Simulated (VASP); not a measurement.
Method: PBEsol GGA, VASP's PBE PAW potentials (set 64) (plane waves; VASP).

A VASP calculation is set up with these files.

POSCAR:
```
Dy
5.4621230
  0.6528573231   0.0000000000   0.0000000000
 -0.3264287531   0.5653909661   0.0000000000
  0.0000000000   0.0000000000   1.0000000000
Dy
2
Direct
  0.3333330000   0.6666670000   0.2500000000
  0.6666670000   0.3333330000   0.7500000000
```

**KPOINTS**
```
Regular mesh
0
G
 7 7 4
0 0 0
```

INCAR:
```
SYSTEM = Dy
PREC = Accurate
ENCUT = 300
EDIFF = 1E-6
NELM = 100
ALGO = Normal
LREAL = .FALSE.
LASPH = .TRUE.
ISMEAR = 0
SIGMA = 0.272
GGA = PS
LMAXMIX = 6
LWAVE = .FALSE.
LCHARG = .FALSE.
ISIF = 2
ISPIN = 2
LORBIT = 11
```

POTCAR, in this order: Dy (PBE.64 set). Program: vasp_std. The INCAR's line for the spin-polarised start is left out here.

Output of the run:

**OUTCAR**
```
 ion  position               nearest neighbor table
   1  0.333  0.667  0.250-   2 3.42   2 3.42   2 3.42   2 3.42   2 3.42   2 3.42
   2  0.667  0.333  0.750-   1 3.42   1 3.42   1 3.42   1 3.42   1 3.42   1 3.42
  LATTYP: Found a hexagonal cell.
 ALAT       =     3.5659870000
 C/A-ratio  =     1.5317282424
 Subroutine PRICEL returns:
 Original cell was already a primitive cell.
 Subroutine GETGRP returns: Found 24 space group operations
The static configuration has the point symmetry D_3d.
 The point group associated with its full space group is D_6h.
The dynamic configuration has the point symmetry D_3d.
The overall configuration has the point symmetry D_3d.
 Subroutine INISYM returns: Found 24 space group operations
 Subroutine IBZKPT returns following result:
 Found     24 irreducible k-points:

 Following reciprocal coordinates:
            Coordinates               Weight
  0.000000  0.000000  0.000000      1.000000
  0.142857 -0.000000  0.000000      6.000000
  0.285714  0.000000  0.000000      6.000000
  0.428571 -0.000000  0.000000      6.000000
  0.142857  0.142857  0.000000      6.000000
  0.285714  0.142857  0.000000     12.000000
  0.428571  0.142857  0.000000      6.000000
  0.285714  0.285714  0.000000      6.000000
  0.000000  0.000000  0.250000      2.000000
  0.142857 -0.000000  0.250000     12.000000
  0.285714  0.000000  0.250000     12.000000
  0.428571 -0.000000  0.250000     12.000000
  0.142857  0.142857  0.250000     12.000000
  0.285714  0.142857  0.250000     24.000000
  0.428571  0.142857  0.250000     12.000000
  0.285714  0.285714  0.250000     12.000000
  0.000000  0.000000  0.500000      1.000000
  0.142857 -0.000000  0.500000      6.000000
  0.285714  0.000000  0.500000      6.000000
  0.428571 -0.000000  0.500000      6.000000
  0.142857  0.142857  0.500000      6.000000
...
```

File OSZICAR:
```
       N       E                     dE             d eps       ncg     rms          rms(c)
DAV:   1     0.229508764246E+03    0.22951E+03   -0.11055E+04  3613   0.272E+03
DAV:   2     0.248077384198E+02   -0.20470E+03   -0.19075E+03  3293   0.297E+02
DAV:   3    -0.835812244468E+01   -0.33166E+02   -0.31172E+02  3650   0.108E+02
DAV:   4    -0.152334798344E+02   -0.68754E+01   -0.67482E+01  5435   0.416E+01
DAV:   5    -0.155798762206E+02   -0.34640E+00   -0.34487E+00  4373   0.114E+01    0.357E+01
DAV:   6    -0.418030105042E+02   -0.26223E+02   -0.14725E+02  3013   0.188E+02    0.191E+02
DAV:   7    -0.284681996121E+02    0.13335E+02   -0.71306E+00  3632   0.237E+01    0.149E+02
DAV:   8    -0.176343498652E+02    0.10834E+02   -0.61585E+01  3350   0.468E+01    0.490E+01
DAV:   9    -0.180183601039E+02   -0.38401E+00   -0.40227E+00  4451   0.105E+01    0.885E+01
DAV:  10    -0.220458508857E+02   -0.40275E+01   -0.17166E+00  3454   0.239E+01    0.680E+01
DAV:  11    -0.196916226325E+02    0.23542E+01   -0.39619E-01  3753   0.133E+01    0.575E+01
DAV:  12    -0.170706745842E+02    0.26209E+01   -0.10757E+00  3227   0.197E+01    0.366E+01
DAV:  13    -0.160916891891E+02    0.97899E+00   -0.26970E+00  3910   0.201E+01    0.142E+01
DAV:  14    -0.162188939100E+02   -0.12720E+00   -0.27137E-01  4440   0.330E+00    0.116E+01
DAV:  15    -0.163780487964E+02   -0.15915E+00   -0.81472E-02  4895   0.275E+00    0.128E+01
DAV:  16    -0.163729114147E+02    0.51374E-02   -0.50441E-01  3813   0.735E+00    0.767E+00
DAV:  17    -0.162626290293E+02    0.11028E+00   -0.25058E-01  3653   0.624E+00    0.679E+00
DAV:  18    -0.163068689859E+02   -0.44240E-01   -0.40587E-02  4725   0.266E+00    0.598E+00
DAV:  19    -0.162916086131E+02    0.15260E-01   -0.14328E-02  4534   0.153E+00    0.351E+00
DAV:  20    -0.162952666883E+02   -0.36581E-02   -0.16800E-02  4831   0.131E+00    0.132E+00
DAV:  21    -0.162963610563E+02   -0.10944E-02   -0.32489E-03  4357   0.890E-01    0.115E+00
DAV:  22    -0.162941675101E+02    0.21935E-02   -0.31670E-03  4094   0.105E+00    0.106E+00
DAV:  23    -0.162947283646E+02   -0.56085E-03   -0.18350E-03  5062   0.435E-01    0.840E-01
DAV:  24    -0.162942983901E+02    0.42997E-03   -0.13022E-03  4004   0.749E-01    0.514E-01
DAV:  25    -0.162943365403E+02   -0.38150E-04   -0.49588E-04  4391   0.358E-01    0.316E-01
DAV:  26    -0.162945074864E+02   -0.17095E-03   -0.18276E-04  4591   0.174E-01    0.348E-01
DAV:  27    -0.162943208079E+02    0.18668E-03   -0.23342E-04  4138   0.233E-01    0.224E-01
DAV:  28    -0.162943765212E+02   -0.55713E-04   -0.96513E-05  4462   0.121E-01    0.255E-01
DAV:  29    -0.162942902028E+02    0.86318E-04   -0.13544E-04  3830   0.154E-01    0.132E-01
DAV:  30    -0.162942948757E+02   -0.46729E-05   -0.22172E-05  4339   0.715E-02    0.136E-01
DAV:  31    -0.162943060045E+02   -0.11129E-04   -0.18140E-05  3444   0.592E-02    0.607E-02
DAV:  32    -0.162943142062E+02   -0.82017E-05   -0.72406E-06  3548   0.448E-02    0.497E-02
DAV:  33    -0.162943128000E+02    0.14062E-05   -0.17006E-06  2507   0.119E-02    0.418E-02
DAV:  34    -0.162943105817E+02    0.22183E-05   -0.55743E-07  1572   0.106E-02    0.368E-02
DAV:  35    -0.162943088133E+02    0.17684E-05   -0.17531E-06  1681   0.168E-02    0.137E-02
DAV:  36    -0.162943096245E+02   -0.81124E-06   -0.38303E-07  1552   0.957E-03
   1 F= -.16294310E+02 E0= -.16044147E+02  d E =-.500324E+00  mag=     9.5433
```

File OUTCAR:
```
------------------------ aborting loop because EDIFF is reached ----------------------------------------
  FORCE on cell =-STRESS in cart. coord.  units (eV):
  Direction    XX          YY          ZZ          XY          YZ          ZX
  --------------------------------------------------------------------------------------
  Total       -0.3627219     -0.3627218      0.6487309      0.0000001      0.0000000      0.0000000
  in kB       -9.6612372     -9.6612351     17.2791974      0.0000016      0.0000000      0.0000000
  external PRESSURE =      -0.6810916 kB  Pullay stress =       0.0000000 kB
  volume of cell :       60.15
      direct lattice vectors                 reciprocal lattice vectors
     3.565987000  0.000000000  0.000000000     0.280427270  0.161904823  0.000000000
    -1.782994000  3.088235000  0.000000000     0.000000000  0.323809555  0.000000000
     0.000000000  0.000000000  5.462123000     0.000000000  0.000000000  0.183078997
 POSITION                                       TOTAL-FORCE (eV/Angst)
 -----------------------------------------------------------------------------------
     -0.00000      2.05882      1.36553        -0.000000      0.000000      0.000000
      1.78300      1.02941      4.09659         0.000000     -0.000000      0.000000
 -----------------------------------------------------------------------------------
    total drift:                                0.000871     -0.000503      0.001181
  FREE ENERGIE OF THE ION-ELECTRON SYSTEM (eV)
  ---------------------------------------------------
  free  energy   TOTEN  =       -16.2943096245 eV

  energy  without entropy=      -15.7939852719  energy(sigma->0) =      -16.04414745

 total charge

# of ion       s       p       d       f       tot
--------------------------------------------------
    1        2.170   5.771   0.554   9.263  17.758
    2        2.170   5.771   0.554   9.263  17.758
--------------------------------------------------
tot          4.340  11.543   1.108  18.526  35.516

 magnetization (x)

# of ion       s       p       d       f       tot
--------------------------------------------------
    1        0.010  -0.039   0.067   4.597   4.634
    2        0.010  -0.039   0.067   4.597   4.634
--------------------------------------------------
tot          0.019  -0.078   0.134   9.194   9.269
```
(Selected blocks of OUTCAR.)

**OUTCAR**
```
 val. band max:        2.7875592184   @ k =   0.2857   0.2857   0.2500

 cond. band min:       2.7941604823   @ k =   0.4286   0.1429   0.0000


 Fermi energy:         2.7910426206

 spin component 1

 k-point     1 :       0.0000    0.0000    0.0000
  band No.  band energies     occupation
      1     -44.2589      1.00000
      2     -44.1685      1.00000
      3     -20.5563      1.00000
      4     -19.8366      1.00000
      5     -19.8366      1.00000
      6     -19.6885      1.00000
      7     -19.6885      1.00000
      8     -19.6382      1.00000
      9      -2.3364      1.00000
     10      -0.8306      1.00000
     11      -0.8306      1.00000
     12      -0.7578      1.00000
     13      -0.7578      1.00000
     14      -0.7217      1.00000
     15      -0.7141      1.00000
     16      -0.5172      1.00000
     17      -0.5172      1.00000
     18      -0.4876      1.00000
     19      -0.4875      1.00000
     20      -0.3044      1.00000
     21      -0.2997      1.00000
     22      -0.1883      1.00000
     23      -0.0657      1.00000
     24       0.6922      1.00000
     25       4.5276      0.00000
     26       4.7660      0.00000
     27       4.7660      0.00000
     28       5.4088      0.00000
     29       5.5856      0.00000

 k-point     2 :       0.1429   -0.0000    0.0000
  band No.  band energies     occupation
      1     -44.2483      1.00000
      2     -44.1659      1.00000
      3     -20.5039      1.00000
      4     -19.9335      1.00000
      5     -19.8708      1.00000
      6     -19.7917      1.00000
      7     -19.6994      1.00000
      8     -19.6663      1.00000
      9      -1.8403      1.00000
     10      -0.8490      1.00000
     11      -0.8352      1.00000
     12      -0.7716      1.00000
     13      -0.7685      1.00000
     14      -0.7399      1.00000
     15      -0.7272      1.00000
     16      -0.5260      1.00000
     17      -0.5067      1.00000
...
```

At this cut-off the stress carries a Pulay error, which pulls relaxed volumes low. The run starts ferromagnetic. The 4f electrons are in the valence, with no Hubbard U and no spin–orbit coupling. Plain PBEsol then puts partly filled 4f bands at the Fermi level, whereas dysprosium's real 4f shell is localised, so the bands and the moment aren't a reliable picture of the metal. With the wide smearing (0.272 eV), these bands also make the entropy term large (0.50 eV per cell).

The structure comes from a computed database's Dy entry; how it stands against other phases isn't given here. The cell was not relaxed at this level. The run is one of a series of settings (GGA = PS against the base run), some of them coarse on purpose.
